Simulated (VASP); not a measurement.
Here is the system:

```xyz
16
Lattice="7.4946 0.0000 0.0000 0.0000 7.9836 0.0000 0.0000 0.0000 24.4143" Properties=species:S:1:pos:R:3 pbc="T T T"
Mg     0.2453     6.8762    15.0458
Mg     3.9926     5.0992    15.0458
Mg     7.3620     3.3484    13.4994
Mg     3.6147     0.6434    13.4994
Mg     7.3620     7.3402    10.9149
Mg     3.6147     4.6352    10.9149
Mg     0.2453     2.8844     9.3685
Mg     3.9926     1.1074     9.3685
Te     2.8018     7.4244    15.8567
Te     6.5491     4.5511    15.8567
Te     2.7215     3.3376    13.2899
Te     6.4688     0.6542    13.2899
Te     2.7215     7.3294    11.1244
Te     6.4688     4.6460    11.1244
Te     2.8018     3.4326     8.5576
Te     6.5491     0.5592     8.5576
```

Method: PBE GGA, VASP's PBE PAW potentials (set 64) (plane waves; VASP 6.6.1). Settings: PREC = Normal, 400 eV cut-off, 3×3×1 Γ-centred mesh, Gaussian smearing of 0.050 eV, potentials Mg Te.

Unless said otherwise, spin-orbit coupling is left out, though it shifts the bands of the heavy elements here.

Problem. What does the run give for the energy per atom (σ→0), band gap (on the k-mesh) with the smallest direct gap where there is one?

Solution. 
```
Quantity                                      Value
-----------------------------------  --------------
band gap (on the k-mesh)                    2.67 eV
smallest direct gap (on the k-mesh)         2.67 eV
energy per atom (σ→0)                -3.072 eV/atom
```

Only differences to runs with the same potentials and settings are physical.

The cell is a thin slab with vacuum, built from MgTe (wurtzite): (110) face.
